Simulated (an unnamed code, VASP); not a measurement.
# Zr2CO2 (Zr2CO2 MXene, 4 layers): VASP beside the unnamed code

Aim: how closely do two programs agree when they are given the same cell, functional and k mesh? The cell is taken from a series of runs on this material, whose earlier steps may have relaxed, scaled, displaced or heated it; both programs get it as it stands.

Calculated with the unnamed code; plane waves, with VASP 6.6.1 beside it; PBE with D3(BJ).

### 1. The starting structure

The cell holds 80 atoms: 16 C, 32 Zr and 32 O. Its edges and angles: a = 6.752 Å, b = 6.752 Å, c = 40.780 Å, α = 90.0°, β = 90.0°, γ = 120.0°. It derives from Zr2CO2 (Zr2CO2 MXene). As first built, before any earlier steps moved the atoms or strained the cell (in the runner's words): 4 layers of Zr2CO2 MXene (a = 3.31 A), 2 x 2 cells, biaxial strain +2 %, every second layer slid by 0.333 of a1 + 2 a2; facing atoms 2.84, 2.72, 2.82 A apart;. Vacuum lies along c.

### 2. VASP: single point, PBE with D3(BJ)

A single point takes one fixed geometry, so differences don't come from the geometry; what else differs is listed under the comparison.

Lines of VASP's logs that name or quote its potential files are left out.

Contents of INCAR:

```
SYSTEM = Zr2CO2
PREC = Accurate
ENCUT = 520
EDIFF = 1E-06
NELM = 120
ISMEAR = 0
SIGMA = 0.01
LREAL = Auto
ALGO = Normal
GGA = PE
IVDW = 12
NBANDS = 376
LASPH = .TRUE.
LORBIT = 11
LWAVE = .FALSE.
LCHARG = .FALSE.
ISIF = 2
GGA_COMPAT = .FALSE.
EFERMI = MIDGAP
KPAR = 4
```

Contents of POSCAR:

```
Zr2CO2
1.0
    6.7524000000      0.0000000000      0.0000000000
   -3.3762000000      5.8477500000      0.0000000000
    0.0000000000      0.0000000000     40.7800000000
C Zr O
16 32 32
Direct
    0.0169700000      0.9929500000      0.2264000000
    0.0092200000      0.4954000000      0.2267200000
    0.5151600000      0.9821300000      0.2265800000
    0.5103200000      0.5007100000      0.2277700000
    0.1893500000      0.3578700000      0.4105900000
    0.1929200000      0.8608500000      0.4106500000
    0.6832600000      0.3570000000      0.4115000000
    0.6879500000      0.8589800000      0.4105900000
    0.0143200000      0.0201300000      0.5900300000
    0.9961100000      0.5157600000      0.5883000000
    0.5071300000      0.0014900000      0.5895000000
    0.5000600000      0.5012400000      0.5868000000
    0.1753400000      0.3328200000      0.7731700000
    0.1636600000      0.8323700000      0.7723500000
    0.6680200000      0.3315200000      0.7726500000
    0.6627800000      0.8323900000      0.7729300000
    0.1608300000      0.3075100000      0.2612500000
    0.3368100000      0.1719900000      0.1930000000
    0.1618900000      0.8273600000      0.2594600000
    0.3323000000      0.6623500000      0.1932500000
    0.6723900000      0.3290100000      0.2620800000
    0.8295100000      0.1611500000      0.1938500000
    0.6470600000      0.8111800000      0.2621000000
    0.8277600000      0.6614500000      0.1922200000
    0.3199500000      0.6666400000      0.4436500000
    0.4930300000      0.5058200000      0.3771400000
    0.3292700000      0.1745300000      0.4447700000
    0.4954900000      0.0131800000      0.3796500000
    0.8226400000      0.6612800000      0.4448800000
    0.0215400000      0.5156100000      0.3781400000
    0.8113400000      0.1515800000      0.4461900000
    0.9998500000      0.0012700000      0.3751600000
    0.1625300000      0.3230500000      0.6212800000
    0.3235200000      0.1624400000      0.5546300000
    0.1609100000      0.8300500000      0.6242200000
    0.3557800000      0.6882500000      0.5533500000
    0.6531500000      0.3286200000      0.6247000000
    0.8444600000      0.1801600000      0.5551300000
    0.6555300000      0.8440200000      0.6250000000
    0.8340100000      0.6579600000      0.5554400000
    0.3332200000      0.6509100000      0.8062000000
    0.5141400000      0.4893400000      0.7369300000
    0.3290900000      0.1583900000      0.8077600000
    0.5072200000      0.9896200000      0.7395700000
    0.8344200000      0.6773100000      0.8068000000
    0.0056100000      0.5092700000      0.7383800000
    0.8422300000      0.1845100000      0.8058800000
    0.9991300000      0.0030500000      0.7408800000
    0.3443800000      0.1565900000      0.2824300000
    0.1849800000      0.3327000000      0.1709300000
    0.3344100000      0.6476600000      0.2828700000
    0.1787000000      0.8372900000      0.1725200000
    0.8491400000      0.1476000000      0.2843500000
    0.6724200000      0.3349300000      0.1711900000
    0.8309800000      0.6522100000      0.2821400000
    0.6872500000      0.8308500000      0.1712500000
    0.5057600000      0.5162400000      0.4669600000
    0.3433400000      0.6867800000      0.3551800000
    0.4977600000      0.0086600000      0.4679900000
    0.3416600000      0.1907300000      0.3556600000
    0.9977600000      0.5013400000      0.4651400000
    0.8532700000      0.6809800000      0.3570400000
    0.0011700000      0.0085800000      0.4648400000
    0.8671200000      0.2058100000      0.3563700000
    0.3351900000      0.1667300000      0.6475400000
    0.1795100000      0.3526500000      0.5323000000
    0.3311600000      0.6791900000      0.6448000000
    0.1798300000      0.8467300000      0.5337200000
    0.8220100000      0.1713900000      0.6438300000
    0.6624900000      0.3301300000      0.5337400000
    0.8279300000      0.6785700000      0.6438700000
    0.6779300000      0.8472900000      0.5316700000
    0.5028000000      0.5001700000      0.8285400000
    0.3392500000      0.6740300000      0.7195300000
    0.4930500000      0.9973400000      0.8270300000
    0.3440600000      0.1637600000      0.7181900000
    0.0029900000      0.5080800000      0.8283400000
    0.8491500000      0.6774000000      0.7142600000
    0.9977700000      0.0049300000      0.8287700000
    0.8262100000      0.1765000000      0.7177000000
```

Contents of KPOINTS:

```
Automatic mesh
0
Gamma
2 2 1
0 0 0
```

PAW data sets: C, Zr_sv and O (PBE family, release 64).

On the command line:

```sh
$ mpirun -np 8 vasp_std
```

Numbers of over 12 decimals in the logs are rounded to 6 here.

What it wrote:

```text
[banner, memory and clock lines left out]
running    8 mpi-ranks, on    1 nodes
[...]
|                                                                             |
|           W    W    AA    RRRRR   N    N  II  N    N   GGGG   !!!           |
|           W    W   A  A   R    R  NN   N  II  NN   N  G    G  !!!           |
|           W    W  A    A  R    R  N N  N  II  N N  N  G       !!!           |
|           W WW W  AAAAAA  RRRRR   N  N N  II  N  N N  G  GGG   !            |
|           WW  WW  A    A  R   R   N   NN  II  N   NN  G    G                |
|           W    W  A    A  R    R  N    N  II  N    N   GGGG   !!!           |
|                                                                             |
|     For optimal performance we recommend to set                             |
|       NCORE = 2 up to number-of-cores-per-socket                            |
|     NCORE specifies how many cores store one orbital (NPAR=cpu/NCORE).      |
|     This setting can greatly improve the performance of VASP for DFT.       |
|     The default, NCORE=1 might be grossly inefficient on modern             |
|     multi-core architectures or massively parallel machines. Do your        |
|     Unfortunately you need to use the default for GW and RPA                |
|     calculations (for HF NCORE is supported but not extensively tested      |
|     yet).                                                                   |
|                                                                             |

 LDA part: xc-table for (Slater+PW92), standard interpolation
 POSCAR, INCAR and KPOINTS ok, starting setup
[...]
entering main loop
       N       E                     dE             d eps       ncg     rms          rms(c)
DAV:   1     0.724178374129E+04    0.72418E+04   -0.33676E+05  3088   0.163E+03
DAV:   2    -0.464752606977E+02   -0.72883E+04   -0.70542E+04  3512   0.481E+02
DAV:   3    -0.828857245410E+03   -0.78238E+03   -0.77482E+03  3920   0.141E+02
DAV:   4    -0.904231150205E+03   -0.75374E+02   -0.75286E+02  5240   0.368E+01
[...]
DAV:  26    -0.752592281772E+03   -0.45340E-05   -0.26996E-07  1960   0.560E-04    0.216E-04
DAV:  27    -0.752592283140E+03   -0.13676E-05   -0.10694E-07  1952   0.386E-04    0.121E-04
DAV:  28    -0.752592283639E+03   -0.49865E-06   -0.54918E-08  1808   0.297E-04
   1 F= -.77191987E+03 E0= -.77191987E+03  d E =0.000000E+00
```

Parts of OUTCAR (step 2):

```text
  FREE ENERGIE OF THE ION-ELECTRON SYSTEM (eV)
  ---------------------------------------------------
  free  energy   TOTEN  =      -771.9198708339 eV

  energy  without entropy=     -771.9198708339  energy(sigma->0) =     -771.91987083
```

### 3. The unnamed code: single point, PBE with D3(BJ)

The unnamed code runs on its default PAW (the set named soft_2) files.

The same cell, functional and mesh now go to the unnamed code, which takes its cutoff from its data sets.

Contents of input.yaml:

```yaml
crystal:
  lattice:
    - [6.7524, 0.0, 0.0]
    - [-3.3762, 5.84775, 0.0]
    - [0.0, 0.0, 40.78]
  atoms:
    - { symbol: C, position: [0.01697, 0.99295, 0.2264] }
    - { symbol: Zr, position: [0.16083, 0.30751, 0.26125] }
    - { symbol: Zr, position: [0.33681, 0.17199, 0.193] }
    - { symbol: O, position: [0.34438, 0.15659, 0.28243] }
    - { symbol: O, position: [0.18498, 0.3327, 0.17093] }
    - { symbol: C, position: [0.00922, 0.4954, 0.22672] }
    - { symbol: Zr, position: [0.16189, 0.82736, 0.25946] }
    - { symbol: Zr, position: [0.3323, 0.66235, 0.19325] }
    - { symbol: O, position: [0.33441, 0.64766, 0.28287] }
    - { symbol: O, position: [0.1787, 0.83729, 0.17252] }
    - { symbol: C, position: [0.51516, 0.98213, 0.22658] }
    - { symbol: Zr, position: [0.67239, 0.32901, 0.26208] }
    - { symbol: Zr, position: [0.82951, 0.16115, 0.19385] }
    - { symbol: O, position: [0.84914, 0.1476, 0.28435] }
    - { symbol: O, position: [0.67242, 0.33493, 0.17119] }
    - { symbol: C, position: [0.51032, 0.50071, 0.22777] }
    - { symbol: Zr, position: [0.64706, 0.81118, 0.2621] }
    - { symbol: Zr, position: [0.82776, 0.66145, 0.19222] }
    - { symbol: O, position: [0.83098, 0.65221, 0.28214] }
    - { symbol: O, position: [0.68725, 0.83085, 0.17125] }
    - { symbol: C, position: [0.18935, 0.35787, 0.41059] }
    - { symbol: Zr, position: [0.31995, 0.66664, 0.44365] }
    - { symbol: Zr, position: [0.49303, 0.50582, 0.37714] }
    - { symbol: O, position: [0.50576, 0.51624, 0.46696] }
    - { symbol: O, position: [0.34334, 0.68678, 0.35518] }
    - { symbol: C, position: [0.19292, 0.86085, 0.41065] }
    - { symbol: Zr, position: [0.32927, 0.17453, 0.44477] }
    - { symbol: Zr, position: [0.49549, 0.01318, 0.37965] }
    - { symbol: O, position: [0.49776, 0.00866, 0.46799] }
    - { symbol: O, position: [0.34166, 0.19073, 0.35566] }
    - { symbol: C, position: [0.68326, 0.357, 0.4115] }
    - { symbol: Zr, position: [0.82264, 0.66128, 0.44488] }
    - { symbol: Zr, position: [0.02154, 0.51561, 0.37814] }
    - { symbol: O, position: [0.99776, 0.50134, 0.46514] }
    - { symbol: O, position: [0.85327, 0.68098, 0.35704] }
    - { symbol: C, position: [0.68795, 0.85898, 0.41059] }
    - { symbol: Zr, position: [0.81134, 0.15158, 0.44619] }
    - { symbol: Zr, position: [0.99985, 0.00127, 0.37516] }
    - { symbol: O, position: [0.00117, 0.00858, 0.46484] }
    - { symbol: O, position: [0.86712, 0.20581, 0.35637] }
    - { symbol: C, position: [0.01432, 0.02013, 0.59003] }
    - { symbol: Zr, position: [0.16253, 0.32305, 0.62128] }
    - { symbol: Zr, position: [0.32352, 0.16244, 0.55463] }
    - { symbol: O, position: [0.33519, 0.16673, 0.64754] }
    - { symbol: O, position: [0.17951, 0.35265, 0.5323] }
    - { symbol: C, position: [0.99611, 0.51576, 0.5883] }
    - { symbol: Zr, position: [0.16091, 0.83005, 0.62422] }
    - { symbol: Zr, position: [0.35578, 0.68825, 0.55335] }
    - { symbol: O, position: [0.33116, 0.67919, 0.6448] }
    - { symbol: O, position: [0.17983, 0.84673, 0.53372] }
    - { symbol: C, position: [0.50713, 0.00149, 0.5895] }
    - { symbol: Zr, position: [0.65315, 0.32862, 0.6247] }
    - { symbol: Zr, position: [0.84446, 0.18016, 0.55513] }
    - { symbol: O, position: [0.82201, 0.17139, 0.64383] }
    - { symbol: O, position: [0.66249, 0.33013, 0.53374] }
    - { symbol: C, position: [0.50006, 0.50124, 0.5868] }
    - { symbol: Zr, position: [0.65553, 0.84402, 0.625] }
    - { symbol: Zr, position: [0.83401, 0.65796, 0.55544] }
    - { symbol: O, position: [0.82793, 0.67857, 0.64387] }
    - { symbol: O, position: [0.67793, 0.84729, 0.53167] }
    - { symbol: C, position: [0.17534, 0.33282, 0.77317] }
    - { symbol: Zr, position: [0.33322, 0.65091, 0.8062] }
    - { symbol: Zr, position: [0.51414, 0.48934, 0.73693] }
    - { symbol: O, position: [0.5028, 0.50017, 0.82854] }
    - { symbol: O, position: [0.33925, 0.67403, 0.71953] }
    - { symbol: C, position: [0.16366, 0.83237, 0.77235] }
    - { symbol: Zr, position: [0.32909, 0.15839, 0.80776] }
    - { symbol: Zr, position: [0.50722, 0.98962, 0.73957] }
    - { symbol: O, position: [0.49305, 0.99734, 0.82703] }
    - { symbol: O, position: [0.34406, 0.16376, 0.71819] }
    - { symbol: C, position: [0.66802, 0.33152, 0.77265] }
    - { symbol: Zr, position: [0.83442, 0.67731, 0.8068] }
    - { symbol: Zr, position: [0.00561, 0.50927, 0.73838] }
    - { symbol: O, position: [0.00299, 0.50808, 0.82834] }
    - { symbol: O, position: [0.84915, 0.6774, 0.71426] }
    - { symbol: C, position: [0.66278, 0.83239, 0.77293] }
    - { symbol: Zr, position: [0.84223, 0.18451, 0.80588] }
    - { symbol: Zr, position: [0.99913, 0.00305, 0.74088] }
    - { symbol: O, position: [0.99777, 0.00493, 0.82877] }
    - { symbol: O, position: [0.82621, 0.1765, 0.7177] }
kpoints:
  mp_grid: { grid: [2, 2, 1] }
hamiltonian:
  xc: pbe
  dispersion: d3bj
scf:
  occupations: { method: fixed }
output:
  forces: true
  populations: true
  dos:
    method: { smearing: { sigma: 0.08 } }
    de: 0.1
    projected:
      site_lists:
        C: [C]
        O: [O]
        Zr: [Zr]
        layer_1: [0, 1, 2, 3, 4, 5, 6, 7, 8, 9, 10, 11, 12, 13, 14, 15, 16, 17, 18, 19]
        layer_2: [20, 21, 22, 23, 24, 25, 26, 27, 28, 29, 30, 31, 32, 33, 34, 35, 36, 37, 38, 39]
        layer_3: [40, 41, 42, 43, 44, 45, 46, 47, 48, 49, 50, 51, 52, 53, 54, 55, 56, 57, 58, 59]
        layer_4: [60, 61, 62, 63, 64, 65, 66, 67, 68, 69, 70, 71, 72, 73, 74, 75, 76, 77, 78, 79]
  eigenvalues: true
  write_density: true
  write_potential: true
  volumetric_format: npy
  elf: true
```

On the command line:

```sh
$ dft run input.yaml --threads 8 --pin off --max-ram 15872MiB --backend cpu --events-out ev --progress --plain --runs-dir out
```

What it wrote:

```text
Engine: dft, x86_64-unknown-linux-gnu
Pseudopotentials: kind: paw
Pseudopotential: C, paw, valence charge 4, recommended cutoff 420 eV (normal), C.paw
Pseudopotential: Zr, paw, valence charge 12, recommended cutoff 420 eV (normal), Zr.paw
Pseudopotential: O, paw, valence charge 6, recommended cutoff 420 eV (normal), O.paw
Functional definition: PBE
  parameter kappa = 0.804
  parameter beta = 0.066725
  exchange = pbe_x(kappa = kappa, mu = beta*pi^2/3)
  correlation = pbe_c(beta = beta)
Crystal: 80 atoms, lattice volume = 1610.253 Å³
Basis set: ecut = 420 eV, 31517 PW (Γ), exchange–correlation on 96×96×576 points (8 copies of the dense FFT grid, shifted against one another)
Bands: 400, of which v1, the nominal top of the filled ones, is band 320 counted from 1 (319 counted from 0)
Symmetry: 1 space group operations
Space group: P1 (ITA 1), of the structure as read, at distance tolerance 1.2e-4 Å
k-points: 4
Non-local potential: C, projectors of the file, l = 0: 2, l = 1: 2, l = 2: 1
Non-local potential: Zr, projectors of the file, l = 0: 3, l = 1: 2, l = 2: 2, l = 3: 2
Non-local potential: O, projectors of the file, l = 0: 2, l = 1: 2, l = 2: 1
PAW form: soft (Blöchl's): semilocal exchange-correlation on the pseudo side does not see the compensation charge
PAW one-centre angular grid: C, 110 points (default); XC on 64 Gauss nodes
PAW one-centre angular grid: Zr, 590 points (default); XC on 64 Gauss nodes
PAW one-centre angular grid: O, 110 points (default); XC on 64 Gauss nodes
Initial density: superposition of atomic densities (neutral atoms: chi_scale 0, normalization atom), corrected by the library's trained network
Initial wavefunctions: pseudopotential atomic-orbital guess
Functional: x = pbe(κ = 0.804, μ = 0.219515), c = pbe(β = 0.066725)
SCF iter   1: F=—  HF=-156168.635608 eV  |F-HF|=—  |Δ(HF+E_count)|=         —  Δρ=5.33e-3  dr2=8.08e-1  ethr=1.77e-3  ⟨swp⟩=4.2  Hψ=5423  notcnv=0  defer=289
preconditioner: auto → Resta (q_TF=auto, 2.339 Å⁻¹)  ε∞=4.8  [insulator: Δε(μ)=1.067 eV  Ē_g=9.311 eV  n_scr=384 (ndim 8)  ℏωp=18.1 eV  f_vac=0.322  ε∞_Penn≈4.8  vacuum switching on, ρ_ref=6.3e-3 e/Å³]
SCF iter   2: F=—  HF=-156168.522363 eV  |F-HF|=—  |Δ(HF+E_count)|=   1.13e-1  Δρ=2.34e-3  dr2=8.28e-2  ethr=1.26e-4  ⟨swp⟩=2.0  Hψ=2488  notcnv=0  defer=312
SCF iter   3: F=—  HF=-156168.514223 eV  |F-HF|=—  |Δ(HF+E_count)|=   8.14e-3  Δρ=1.18e-3  dr2=2.89e-2  ethr=1.29e-5  ⟨swp⟩=2.2  Hψ=2059  notcnv=0  defer=312
SCF iter   4: F=—  HF=-156168.515838 eV  |F-HF|=—  |Δ(HF+E_count)|=   1.61e-3  Δρ=9.96e-4  dr2=2.29e-2  ethr=4.52e-6  ⟨swp⟩=2.2  Hψ=2090  notcnv=0  defer=312
SCF iter   5: F=—  HF=-156168.513171 eV  |F-HF|=—  |Δ(HF+E_count)|=   2.67e-3  Δρ=1.77e-4  dr2=7.97e-4  ethr=3.58e-6  ⟨swp⟩=2.0  Hψ=2067  notcnv=0  defer=312
SCF iter   6: F=—  HF=-156168.513202 eV  |F-HF|=—  |Δ(HF+E_count)|=   3.05e-5  Δρ=1.43e-4  dr2=5.29e-4  ethr=1.25e-7  ⟨swp⟩=2.8  Hψ=2460  notcnv=0  defer=292
SCF iter   7: F=—  HF=-156168.513153 eV  |F-HF|=—  |Δ(HF+E_count)|=   4.89e-5  Δρ=4.81e-5  dr2=6.26e-5  ethr=8.27e-8  ⟨swp⟩=2.0  Hψ=2221  notcnv=0  defer=290
SCF iter   8: F=—  HF=-156168.513295 eV  |F-HF|=—  |Δ(HF+E_count)|=   1.42e-4  Δρ=1.57e-5  dr2=6.56e-6  ethr=9.78e-9  ⟨swp⟩=2.0  Hψ=2144  notcnv=0  defer=290
SCF iter   9: F=—  HF=-156168.513296 eV  |F-HF|=—  |Δ(HF+E_count)|=   8.35e-7  Δρ=1.30e-5  dr2=3.08e-6  ethr=1.03e-9  ⟨swp⟩=2.8  Hψ=2132  notcnv=0  defer=290
SCF iter  10: F=—  HF=-156168.513295 eV  |F-HF|=—  |Δ(HF+E_count)|=   4.53e-7  Δρ=4.24e-6  dr2=3.55e-7  ethr=4.81e-10  ⟨swp⟩=2.8  Hψ=2108  notcnv=0  defer=290
SCF iter  11: F=—  HF=-156168.513295 eV  |F-HF|=—  |Δ(HF+E_count)|=   1.59e-8  Δρ=1.84e-6  dr2=1.04e-7  ethr=1.56e-11  ⟨swp⟩=21.2  Hψ=14885  notcnv=0
SCF iter  12: F=-156168.513295 eV  HF=-156168.513295 eV  |F-HF|=3.17e-9  |Δ(HF+E_count)|=   5.33e-9  Δρ=7.23e-7  dr2=1.68e-8  ethr=1.56e-11  ⟨swp⟩=9.0  Hψ=9958  notcnv=0
SCF 1 converged in 12 iterations: F = -156168.513295 eV  dr2 = 1.68e-8
  greatest PAW one-centre occupation: 0.995 electrons in one spin orbital (limit 2), on the Zr atom at site 36 (counted from 0), in its partial waves of l = 0
[...]
k-point 3: bands = [... 316 lower, 5.3866, 5.3923, 5.4198, 5.4444, 7.2204, 7.5314, 7.5439, 7.5786, ... 76 higher]
--- Löwdin populations: 80 sites ---
  site symbol       q [e]
     0      C      4.9069
     1     Zr     10.8185
     2     Zr     10.8083
     3      O      6.6363
     4      O      6.6473
     5      C      4.9206
     6     Zr     10.8403
     7     Zr     10.8146
     8      O      6.6419
     9      O      6.6600
    10      C      4.9126
    11     Zr     10.7955
    12     Zr     10.8189
    13      O      6.6603
    14      O      6.6491
    15      C      4.9156
    16     Zr     10.8315
    17     Zr     10.7971
    18      O      6.6316
    19      O      6.6394
    20      C      4.8876
    21     Zr     10.8495
    22     Zr     10.8294
    23      O      6.6404
[...]
72     Zr     10.8123
    73      O      6.6452
    74      O      6.6553
    75      C      4.9185
    76     Zr     10.8163
    77     Zr     10.8468
    78      O      6.6534
    79      O      6.6531
  spilling = 0.004063 (of n_electrons = 640.000000)
```

The job ended after 62 s (8 threads of AMD EPYC 7R43 (Zen 3), shared host; peak memory 11 GiB).

### 4. Side by side

Known differences besides the potentials themselves: fixed occupations in the unnamed code, narrow Gaussian smearing in VASP; the cutoff is 420 eV in the unnamed code and 520 eV in VASP (PREC = Accurate, projectors in real space). Total energies have different zeros and are not compared.

The two programs side by side:

```
              quantity  unnamed  VASP  difference
gap on the k mesh (eV)   0.745  0.744      +0.002
```

Forces on 10 of the 80 atoms, those with the largest forces and the largest differences (eV/Å; atoms numbered as in POSCAR):

```
atom         unnamed x, y, z            VASP x, y, z
Zr28    1.043, 0.523, -0.948    1.054, 0.530, -0.952
Zr30  -1.078, -0.621, -0.564  -1.089, -0.607, -0.548
Zr32    -0.650, 0.938, 0.578    -0.652, 0.956, 0.587
Zr34     0.406, 1.180, 0.293     0.405, 1.197, 0.301
Zr37    0.024, 0.762, -1.129    0.021, 0.780, -1.139
Zr39   0.502, -0.617, -1.206   0.516, -0.627, -1.218
 O51   -0.324, 0.091, -0.001    -0.348, 0.080, 0.024
 O56   -0.830, 0.268, -0.259   -0.854, 0.279, -0.284
 O64  -0.034, -1.073, -0.103  -0.041, -1.097, -0.127
 O74   0.308, -0.976, -0.847   0.314, -0.992, -0.871
```

The forces differ by 11 meV/Å r.m.s., which is 2.4 % of the r.m.s. force of 0.464 eV/Å (both taken over all components). A gap on the mesh is an upper bound, since the band edges may lie between its points. Where the cell holds vacuum, a pressure given here is an average over it and none of the material.

### 5. Results

```
r.m.s. force difference (single point, PBE with D3(BJ)) : 2.4 % of the r.m.s. force
```

In words: The r.m.s. force difference is 2.4 % of the r.m.s. force (single point, PBE with D3(BJ)), within the 3 % picked in this series as the mark of a large difference. Such differences can come from data sets, numerical settings and the points named under the comparisons, not from the functional's error against experiment.

[Lines on the potential files, build, host, timing and source positions are cut from VASP's logs without a mark.]

[Logs are printed without paths, hosts, clocks, repeated set-up lines and the standing remarks that a program may print on its own settings, such as how far it seeks lower states.]

[Hosts, paths, dates, database ids (printed as entryN), source tags and the programs' standing remarks are cut or masked in the printed files.]

[VASP runs that did not converge can be left out without a line of their own.]
